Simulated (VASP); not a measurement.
# HfGe (P4/mmm) in VASP: a series of runs

Aim: see how the results for HfGe move with the level of theory and the settings. Levels: PBE, RPBE, LDA, PBE0(alpha). Tasks: relaxation of cell and atoms, relaxation of the atoms, single point.

All numbers are computed with VASP 6.6.1; they aren't measurements. Logs are shortened: lines on timing, memory, paths and dates and some standing lists are left out, and cuts for length are marked.

**1. Starting point**

Symmetry: P4/mmm, No. 123, tetragonal system. The conventional cell has a = 3.220 Å, b = 3.220 Å, c = 4.108 Å, α = 90.00°, β = 90.00°, γ = 90.00°. Around Hf (site symmetry 4/mmm) lie 4 Ge at 2.28 Å. Ge (site symmetry 4/mmm) is surrounded by 4 Hf at 2.28 Å.

The cell was built by a generator and needn't be a form met in nature.

**2. Relaxation of cell and atoms, PBE**

Input file INCAR:

```
SYSTEM = HfGe
  ALGO = Normal
  EDIFF = 1E-6
  EDIFFG = -0.01
  ENCUT = 600
  GGA = PE
  IBRION = 2
  ISIF = 3
  ISMEAR = 0
  LASPH = .TRUE.
  LCHARG = .FALSE.
  LREAL = .FALSE.
  LWAVE = .FALSE.
  NELM = 100
  NSW = 40
  PREC = Accurate
  SIGMA = 0.05
```

Input file KPOINTS:

```
k-points
0
G
  8 8 7
  0 0 0
```

Input file POSCAR:

```
HfGe
1.0
    3.2196660000      0.0000000000      0.0000000000
    0.0000000000      3.2196660000      0.0000000000
    0.0000000000      0.0000000000      4.1084277000
Hf Ge
1 1
Direct
    0.5000000000      0.5000000000      0.0000000000
    0.0000000000      0.0000000000      0.0000000000
```

Potentials or basis: VASP PAW PBE potentials, release 64 (Hf_pv, Ge_d).

On the command line:

```console
cat potpaw_PBE.64/Hf_pv/POTCAR potpaw_PBE.64/Ge_d/POTCAR > POTCAR
mpirun -np 1 vasp_std > vasp.out
```

OUTCAR:

```text
SYSTEM = HfGe
   EDIFF = 1E-6
   EDIFFG = -0.01
   ENCUT = 600
   GGA = PE
   IBRION = 2
   ISIF = 3
   ISMEAR = 0
   LASPH = .TRUE.
   LREAL = .FALSE.
   NELM = 100
   NSW = 40
   PREC = Accurate

 ion  position               nearest neighbor table
   1  0.500  0.500  0.000-   2 2.28   2 2.28   2 2.28   2 2.28
   2  0.000  0.000  0.000-   1 2.28   1 2.28   1 2.28   1 2.28

  LATTYP: Found a simple tetragonal cell.
 ALAT       =     3.2196660000
 C/A-ratio  =     1.2760415832

  Lattice vectors:

 A1 = (   3.2196660000,   0.0000000000,   0.0000000000)
 A2 = (   0.0000000000,   3.2196660000,   0.0000000000)
 A3 = (   0.0000000000,   0.0000000000,   4.1084277000)

Analysis of symmetry for initial positions (statically):
=====================================================================
 Subroutine PRICEL returns:
 Original cell was already a primitive cell.

 Routine SETGRP: Setting up the symmetry group for a
 simple tetragonal supercell.

 Subroutine GETGRP returns: Found 16 space group operations
 (whereof 16 operations were pure point group operations)
 out of a pool of 16 trial point group operations.

The static configuration has the point symmetry D_4h.

Analysis of symmetry for dynamics (positions and initial velocities):
=====================================================================
 Subroutine PRICEL returns:
 Original cell was already a primitive cell.

 Routine SETGRP: Setting up the symmetry group for a
 simple tetragonal supercell.

 Subroutine GETGRP returns: Found 16 space group operations
 (whereof 16 operations were pure point group operations)
 out of a pool of 16 trial point group operations.

The dynamic configuration has the point symmetry D_4h.

 Subroutine INISYM returns: Found 16 space group operations
 (whereof 16 operations are pure point group operations),
 and found     1 'primitive' translations

----------------------------------------------------------------------------------------

                                     Primitive cell

  volume of cell :      42.5890

  direct lattice vectors                    reciprocal lattice vectors
     3.219666000  0.000000000  0.000000000     0.310591223  0.000000000  0.000000000
     0.000000000  3.219666000  0.000000000     0.000000000  0.310591223  0.000000000
     0.000000000  0.000000000  4.108427700     0.000000000  0.000000000  0.243402117

  length of vectors
     3.219666000  3.219666000  4.108427700     0.310591223  0.310591223  0.243402117

  position of ions in fractional coordinates (direct lattice)
     0.500000000  0.500000000  0.000000000
     0.000000000  0.000000000  0.000000000

  ion indices of the primitive-cell ions
   primitive index   ion index
                 1           1
                 2           2

----------------------------------------------------------------------------------------

 KPOINTS: k-points

Automatic generation of k-mesh.
 Grid dimensions read from file:
 generate k-points for:    8    8    7

 Generating k-lattice:

  Cartesian coordinates                     Fractional coordinates (reciprocal lattice)
     0.038823903  0.000000000  0.000000000     0.125000000  0.000000000  0.000000000
     0.000000000  0.038823903  0.000000000     0.000000000  0.125000000  0.000000000
     0.000000000  0.000000000  0.034771731     0.000000000  0.000000000  0.142857143

  Length of vectors
     0.038823903  0.038823903  0.034771731

  Shift w.r.t. Gamma in fractional coordinates (k-lattice)
     0.000000000  0.000000000  0.000000000

 Subroutine IBZKPT returns following result:
 ===========================================

 Found     60 irreducible k-points:

 Following reciprocal coordinates:
            Coordinates               Weight
  0.000000  0.000000  0.000000      1.000000
  0.125000  0.000000  0.000000      4.000000
  0.250000  0.000000  0.000000      4.000000
  0.375000  0.000000  0.000000      4.000000
  0.500000  0.000000  0.000000      2.000000
  0.125000  0.125000  0.000000      4.000000
[... 16 lines left out ...]
  0.375000  0.125000  0.142857     16.000000
  0.500000  0.125000  0.142857      8.000000
 [... further k-points ...]
   k-points           NKPTS =     60   k-points in BZ     NKDIM =     60   number of bands    NBANDS=     16
   number of dos      NEDOS =    301   number of ions     NIONS =      2
   total plane-waves  NPLWV =  28224
   dimension x,y,z NGX =    28 NGY =   28 NGZ =   36
   dimension x,y,z NGXF=    56 NGYF=   56 NGZF=   72
   ions per type =               1   1
   NGX,Y,Z   is equivalent  to a cutoff of  14.46, 14.46, 14.57 a.u.
   NGXF,Y,Z  is equivalent  to a cutoff of  28.92, 28.92, 29.13 a.u.
 SYSTEM =  HfGe
   PREC   = accura    normal or accurate (medium, high low for compatibility)
   ISTART =      0    job   : 0-new  1-cont  2-samecut
   ICHARG =      2    charge: 1-file 2-atom 10-const
   ISPIN  =      1    spin polarized calculation?
   LNONCOLLINEAR =      F non collinear calculations
   LSORBIT =      F    spin-orbit coupling
   LASPH  =      T    aspherical Exc in radial PAW
   ENCUT  =  600.0 eV  44.10 Ry    6.64 a.u.   6.43  6.43  8.21*2*pi/ulx,y,z
   NELM   =    100;   NELMIN=  2; NELMDL= -5     # of ELM steps
   EDIFF  = 0.1E-05   stopping-criterion for ELM
   LREAL  =      F    real-space projection
   EDIFFG = -.1E-01   stopping-criterion for IOM
   NSW    =     40    number of steps for IOM
   IBRION =      2    ionic relax: 0-MD 1-quasi-New 2-CG
   NFREE  =      1    steps in history (QN), initial steepest desc. (CG)
   ISIF   =      3    stress and relaxation
   ISYM   =      2    0-nonsym 1-usesym 2-fastsym
   POTIM  = 0.5000    time-step for ionic-motion
   TEBEG  =    0.0;   TEEND  =   0.0 temperature during run
   PSTRESS=    0.0 pullay stress
   NELECT =      24.0000    total number of electrons
   NUPDOWN=      -1.0000    fix difference up-down
   EMIN   =  10.00;   EMAX   =-10.00  energy-range for DOS
   EFERMI =   0.00;   METHOD = LEGACY
   ISMEAR =     0;   SIGMA  =   0.05  broadening in eV -4-tet -1-fermi 0-gaus
   EFERMI_NEDOS =   21; number of points for ismear=-14 and -15
   IALGO  =     38    algorithm
   IMIX   =      4    mixing-type and parameters
     AMIX     =   0.40;   BMIX     =  1.00
     AMIX_MAG =   1.60;   BMIX_MAG =  1.00
  volume/ion in A,a.u.               =      21.29       143.70
  Fermi-wavevector in a.u.,A,eV,Ry     =   1.352216  2.555318 24.878100  1.828489
  Thomas-Fermi vector in A             =   2.479573
   LORBIT       =      0    0 simple, 1 ext, 2 COOP (PROOUT), +10 PAW based schemes
   GGA     = PE    functional components
   LHFCALC =     F    Hartree Fock is set to
   AEXX    =    0.0000 exact exchange contribution
   IVDW    =     0    specifies the selected vdW correction
   LEPSILON=     F    determine dielectric tensor
   LRPA    =     F    only Hartree local field effects (RPA)
 conjugate gradient relaxation of ions
 non-spin polarized calculation
 Gauss-broadening in eV      SIGMA  =   0.05
  energy-cutoff  :      600.00
  volume of cell :       42.59
 maximum number of plane-waves:      1441
 NGX is ok and might be reduce to    28
   NGX = 13   NGY = 13   NGZ = 17

--------------------------------------- Ionic step        1  -------------------------------------------

 number of electron      24.0000013 magnetization

 Free energy of the ion-electron system (eV)
  ---------------------------------------------------
  ext. energy  EPLUGINS =         0.00000000
  ---------------------------------------------------
  free energy    TOTEN  =       -10.39742341 eV

  energy without entropy =      -10.39485280  energy(sigma->0) =      -10.39613811

------------------------ aborting loop because EDIFF is reached ----------------------------------------

  FORCE on cell =-STRESS in cart. coord.  units (eV):
  Direction    XX          YY          ZZ          XY          YZ          ZX
  --------------------------------------------------------------------------------------
  -------------------------------------------------------------------------------------
  Total       24.6898906     24.6898906     -0.3876314      0.0000000     -0.0000000     -0.0000000
  in kB      928.8219219    928.8219219    -14.5825091      0.0000000     -0.0000000     -0.0000000
  external PRESSURE =     614.3537783 kB  Pullay stress =       0.0000000 kB
[... 89 lines left out ...]
  FREE ENERGIE OF THE ION-ELECTRON SYSTEM (eV)
  ---------------------------------------------------
  free  energy   TOTEN  =       -13.3868067185 eV

  energy  without entropy=      -13.3840332739  energy(sigma->0) =      -13.38542000

 E-fermi :   3.0998     XC(G=0):  -9.6600

 val. band max:        3.0962827539   @ k =   0.3750   0.3750   0.1429
 cond. band min:       3.1086208309   @ k =   0.3750   0.3750   0.4286
 fundamental gap:      0.0123380769
 Fermi energy:         3.0997516643

 k-point     1 :       0.0000    0.0000    0.0000
  band No.  band energies     occupation
      1     -28.2169      2.00000
      2     -27.8974      2.00000
      3     -27.8974      2.00000
      4     -20.6816      2.00000
      5     -20.6271      2.00000
      6     -20.6271      2.00000
[... 8 lines left out ...]
     15       5.0999      0.00000
     16       5.7517      0.00000
[... 420 lines left out ...]
  band No.  band energies     occupation
      1     -28.2184      2.00000
      2     -27.9879      2.00000
      3     -27.9113      2.00000
      4     -20.6665      2.00000
      5     -20.6287      2.00000
      6     -20.6274      2.00000
[... 8 lines left out ...]
     15       6.4199      0.00000
     16       8.1239      0.00000

 [... further k-points ...]

[... ionic steps 4 to 15 ...]

--------------------------------------- Ionic step       16  -------------------------------------------

 number of electron      23.9999997 magnetization

------------------------ aborting loop because EDIFF is reached ----------------------------------------

  FORCE on cell =-STRESS in cart. coord.  units (eV):
  Direction    XX          YY          ZZ          XY          YZ          ZX
  --------------------------------------------------------------------------------------
  -------------------------------------------------------------------------------------
  Total        0.1256450      0.1256450      0.3159882      0.0000000      0.0000000      0.0000000
  in kB        4.5509120      4.5509120     11.4452141      0.0000000      0.0000000      0.0000000
  external PRESSURE =       6.8490127 kB  Pullay stress =       0.0000000 kB
[... 57 lines left out ...]
  energy  without entropy=      -14.3508871083  energy(sigma->0) =      -14.35142691

--------------------------------------- Ionic step       18  -------------------------------------------

 number of electron      24.0000001 magnetization

 Free energy of the ion-electron system (eV)
  ---------------------------------------------------
  ext. energy  EPLUGINS =         0.00000000
  ---------------------------------------------------
  free energy    TOTEN  =       -14.35243826 eV

  energy without entropy =      -14.35155450  energy(sigma->0) =      -14.35199638

 E-fermi :   4.6619     XC(G=0): -10.7731

 val. band max:        4.6006369835   @ k =   0.3750   0.2500   0.4286
 cond. band min:       4.6648856274   @ k =   0.3750   0.3750   0.4286
 fundamental gap:      0.0642486439
 Fermi energy:         4.6619015547

 k-point     1 :       0.0000    0.0000    0.0000
  band No.  band energies     occupation
      1     -26.0214      2.00000
      2     -26.0214      2.00000
      3     -25.7991      2.00000
      4     -19.2247      2.00000
      5     -19.1181      2.00000
      6     -19.1181      2.00000
[... 8 lines left out ...]
     15       8.9617      0.00000
     16       8.9697      0.00000
[... 420 lines left out ...]
  band No.  band energies     occupation
      1     -26.0898      2.00000
      2     -26.0226      2.00000
      3     -25.9041      2.00000
      4     -19.2008      2.00000
      5     -19.1236      2.00000
      6     -19.1227      2.00000
[... 8 lines left out ...]
     15       7.9252      0.00000
     16       9.6945      0.00000

 [... further k-points ...]
[... 5 lines left out ...]
  --------------------------------------------------------------------------------------
  -------------------------------------------------------------------------------------
  Total       -0.0039578     -0.0039578     -0.0095297      0.0000000     -0.0000000      0.0000000
  in kB       -0.1419782     -0.1419782     -0.3418607      0.0000000     -0.0000000      0.0000000
  external PRESSURE =      -0.2086057 kB  Pullay stress =       0.0000000 kB
[... 17 lines left out ...]
  FREE ENERGIE OF THE ION-ELECTRON SYSTEM (eV)
  ---------------------------------------------------
  free  energy   TOTEN  =       -14.3524382615 eV

  energy  without entropy=      -14.3515544957  energy(sigma->0) =      -14.35199638

 reached required accuracy - stopping structural energy minimisation
```

Run time: 5.6 min. Hardware: 1 thread of Intel Xeon Platinum 8559C (Emerald Rapids), shared host; peak memory 0.22 GiB.

Results:

```yaml
Free_energy: -14.3524 eV
Relaxed_volume: 22.33 Å³/atom
Relaxed_cell: a = 3.819 Å, b = 3.819 Å, c = 3.063 Å, α = 90.00°, β = 90.00°, γ = 90.00°
Space_group_after_relaxing_to_0.05_Å: P4/mmm (No. 123)
Energy_gained_by_relaxing: 1977.5 meV/atom
Ionic_steps: 18
Pressure_after_relaxing: 0.0 GPa
Band_gap_on_the_k_mesh: none (metal or under the smearing width)
```

The path:
| step | energy change (eV) | largest force (eV/Å) | pressure (GPa) | volume (Å³) |
| --- | --- | --- | --- | --- |
| 1 | 0.0000 | 0.0000 | 61.44 | 42.59 |
| 2 | 1.3080 | 0.0000 | -13.15 | 107.41 |
| 3 | -2.9894 | 0.0000 | -9.15 | 63.50 |
| 4 | -3.1412 | 0.0000 | -6.22 | 60.46 |
| 5 | -3.1902 | 0.0000 | -0.74 | 56.81 |
| 6 | -3.1949 | 0.0000 | -2.18 | 57.65 |
| 7 | -3.3185 | 0.0000 | -2.34 | 55.10 |
| 8 | -3.8397 | 0.0000 | -0.94 | 47.33 |
| 9 | 0.5592 | 0.0000 | 64.77 | 31.25 |
| 10 | -3.9006 | 0.0000 | -0.18 | 46.12 |
| 11 | -3.9406 | 0.0000 | 3.04 | 43.13 |
| 12 | -3.9484 | 0.0000 | 1.70 | 44.11 |
| 13 | -3.9487 | 0.0000 | 1.96 | 43.83 |
| 14 | -3.9053 | 0.0000 | -3.02 | 45.57 |
| 15 | -3.9537 | 0.0000 | 0.51 | 44.25 |
| 16 | -3.9537 | 0.0000 | 0.68 | 44.23 |
| 17 | -3.9545 | 0.0000 | -0.40 | 44.93 |
| 18 | -3.9550 | 0.0000 | -0.02 | 44.66 |

Final structure:
```
CELL_PARAMETERS angstrom
3.81871 0.00000 0.00000
0.00000 3.81871 0.00000
0.00000 0.00000 3.06272
ATOMIC_POSITIONS crystal
Hf 0.50000 0.50000 0.00000
Ge 0.00000 0.00000 0.00000
```

Levels at points of the mesh, in eV from the Fermi level:
```tsv
k point	band 10	band 11	band 12	band 13	band 14	band 15
(0.00, 0.00, 0.00)	-1.77	-1.02	0.63	0.63	1.86	4.30
(0.50, 0.00, 0.00)	-5.41	-2.00	-1.19	2.55	3.07	4.41
(0.50, 0.50, 0.00)	-2.58	-2.58	-1.97	2.64	3.56	3.56
```

The run has no spin-orbit coupling, so splittings on Hf are missing.

**3. Relaxation of the atoms, RPBE**

Input file INCAR:

```
SYSTEM = HfGe
  ALGO = Normal
  EDIFF = 1E-7
  EDIFFG = -0.01
  ENCUT = 520
  GGA = RP
  IBRION = 2
  ISIF = 2
  ISMEAR = 0
  LASPH = .TRUE.
  LCHARG = .FALSE.
  LREAL = .FALSE.
  LWAVE = .FALSE.
  NELM = 80
  NSW = 60
  PREC = Accurate
  SIGMA = 0.05
```

KPOINTS is that of step 2.

POSCAR is that of step 2.

Potentials or basis: VASP PAW PBE potentials, release 64 (Hf_pv, Ge_d).

On the command line:

```console
cat potpaw_PBE.64/Hf_pv/POTCAR potpaw_PBE.64/Ge_d/POTCAR > POTCAR
mpirun -np 1 vasp_std > vasp.out
```

Wall time 24 s (1 thread of Intel Xeon Platinum 8559C (Emerald Rapids), shared host); peak memory 0.17 GiB.

The run converged. Its results:

```
Free energy             : -9.4453 eV
Pressure after relaxing : 64.2 GPa
Band gap on the k mesh  : none (metal or under the smearing width)
```

Stress tensor (GPa, compression positive):
```
96.49  0.00  0.00
 0.00 96.49  0.00
 0.00  0.00 -0.25
```

Final structure:
```
Hf Ge
1.0
     3.21967    0.00000    0.00000
     0.00000    3.21967    0.00000
     0.00000    0.00000    4.10843
Hf Ge
1 1
Direct
  0.50000 0.50000 0.00000
  0.00000 0.00000 0.00000
```

Levels at points of the mesh, in eV from the Fermi level:
| k point | band 8 | band 9 | band 10 | band 11 | band 12 | band 13 | band 14 | band 15 | band 16 |
| --- | --- | --- | --- | --- | --- | --- | --- | --- | --- |
| (0.00, 0.00, 0.00) | -23.50 | -10.83 | -1.53 | -1.40 | -0.02 | 3.52 | 3.52 | 3.60 | 4.19 |
| (0.50, 0.00, 0.00) | -23.34 | -6.76 | -5.57 | -1.97 | -1.93 | 0.03 | 3.98 | 5.57 | 5.69 |
| (0.50, 0.50, 0.00) | -23.47 | -8.73 | -0.48 | -0.48 | 0.78 | 0.78 | 1.10 | 2.73 | 6.61 |

Caveat: the relaxation stopped at its first step, so nothing moved; the pressure on the cell as given is tens of GPa; the PAW data sets were made with another functional, which shifts forces and pressure a little.

**4. Single point, LDA, spin-orbit coupling, no magnetisation (cell strained at random at fixed volume)**

Input file run.py:

```python
from ase.calculators.vasp import Vasp
from ase.dft.bandgap import bandgap
from ase.io import read

atoms = read('POSCAR')
calc = Vasp(
    directory='calc',
    xc='lda',
    pp='LDA',
    setups={'base': 'minimal', 'Hf': '_pv', 'Ge': '_h'},
    prec='Accurate',
    encut=900,
    ediff=1e-06,
    ismear=0,
    sigma=0.05,
    lreal=False,
    lasph=True,
    nelm=60,
    algo='Fast',
    isif=2,
    lwave=False,
    lcharg=False,
    lorbit=11,
    lsorbit=True,
    gga_compat=False,
    lmaxmix=4,
    kpts=[6, 6, 5],
    gamma=True,
)
atoms.calc = calc

print('energy (eV):', atoms.get_potential_energy())
print('free energy (eV):', atoms.get_potential_energy(force_consistent=True))
print('forces (eV/A):')
print(atoms.get_forces())
print('stress (eV/A^3, Voigt):', atoms.get_stress())
print('Fermi level (eV):', calc.get_fermi_level())
gap, top, bottom = bandgap(calc)
print('band gap (eV):', gap, 'from (spin, k, band)', top, 'to', bottom)
```

Input file POSCAR:

```
HfGe
1.0
    3.2368250000      0.0456960000      0.0194000000
    0.0456960000      3.2302170000      0.0285200000
    0.0247550000      0.0363930000      4.0745760000
Hf Ge
1 1
Direct
    0.5000000000      0.5000000000      0.0000000000
    0.0000000000      0.0000000000      0.0000000000
```

Potentials or basis: VASP PAW LDA potentials, release 64 (Hf_pv, Ge_h).

On the command line:

```console
python run.py
```

It took 9.3 min on 1 thread of Intel Xeon Platinum 8559C (Emerald Rapids), shared host; peak memory 0.58 GiB.

Results (log left out):

```yaml
Free_energy: -13.3396 eV
Pressure: 50.6 GPa
Valence_electrons_inside_the_program's_atomic_spheres: Hf 9.31; Ge 11.84
```

Stress tensor (GPa, compression positive):
```
 77.88 -11.16   0.57
-11.16  77.88   0.92
  0.57   0.92  -3.98
```

(Continued in part 2 of 2.)
